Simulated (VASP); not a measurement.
Data:

```xyz
2
Lattice="2.9273 0.0000 0.0000 0.0000 2.9273 0.0000 0.0000 0.0000 2.9273" Properties=species:S:1:pos:R:3 pbc="T T T"
Ti     0.0000     0.0000     0.0000
Co     1.4637     1.4637     1.4637
```

Method: PBEsol GGA, VASP's PBE PAW potentials (set 64) (plane waves; VASP 6.6.1). Settings: 480 eV cut-off, 16×16×16 Γ-centred mesh, first-order Methfessel-Paxton smearing of 0.10 eV, potentials Ti_sv Co.

Each row applies one change to this cell, which was relaxed at other settings and keeps the small stress of the first row; at a fixed cut-off the stress holds a Pulay part, so it need not integrate to ΔE exactly. Stress is in GPa, positive when the cell is compressed.

| change | ΔE (meV/atom) | σxx | σyy | σzz | largest shear component, with its sign (GPa) | largest force (eV/Å) |
|---|---|---|---|---|---|---|
| none | 0.0 | 0.55 | 0.55 | 0.55 | 0.00 | 0.000 |
| isotropic strain of +0.5 % | 0.9 | -2.28 | -2.28 | -2.28 | 0.00 | 0.000 |
| isotropic strain of -0.5 % | 2.6 | 3.65 | 3.65 | 3.65 | 0.00 | 0.000 |
| isotropic strain of +1.0 % | 5.1 | -4.94 | -4.94 | -4.94 | 0.00 | 0.000 |
| isotropic strain of -1.0 % | 8.8 | 6.92 | 6.92 | 6.92 | 0.00 | 0.000 |
| isotropic strain of +1.5 % | 12.4 | -7.47 | -7.47 | -7.47 | 0.00 | 0.000 |
| isotropic strain of -1.5 % | 18.9 | 10.42 | 10.42 | 10.42 | 0.00 | 0.000 |
| isotropic strain of +2.0 % | 22.8 | -9.80 | -9.80 | -9.80 | 0.00 | 0.000 |
| isotropic strain of -2.0 % | ? | ? | ? | ? | ? | ? |
| isotropic strain of +2.5 % | ? | ? | ? | ? | ? | ? |
| isotropic strain of -2.5 % | 51.2 | 18.11 | 18.11 | 18.11 | 0.00 | 0.000 |
| isotropic strain of +3.0 % | 51.9 | -13.98 | -13.98 | -13.98 | 0.00 | 0.000 |
| isotropic strain of -3.0 % | 73.9 | 22.35 | 22.35 | 22.35 | 0.00 | 0.000 |

### Question
What belongs in the gaps?

### Answer

- isotropic strain of +2.5 %, ΔE (meV/atom): 36.0
- isotropic strain of +2.5 %, σxx: -11.96
- isotropic strain of +2.5 %, σyy: -11.96
- isotropic strain of +2.5 %, σzz: -11.96
- isotropic strain of +2.5 %, largest shear component, with its sign (GPa): 0.00
- isotropic strain of +2.5 %, largest force (eV/Å): 0.000
- isotropic strain of -2.0 %, ΔE (meV/atom): 32.9
- isotropic strain of -2.0 %, σxx: 14.14
- isotropic strain of -2.0 %, σyy: 14.14
- isotropic strain of -2.0 %, σzz: 14.14
- isotropic strain of -2.0 %, largest shear component, with its sign (GPa): 0.00
- isotropic strain of -2.0 %, largest force (eV/Å): 0.000

Failed runs are left out, and for metals the shear rows, which the mesh's noise covers.

The compound is TiCo in the CsCl type structure. The run is not spin-polarised, so no magnetic state was tried. The electron count is odd and the run is not spin-polarised, which forces a metal.
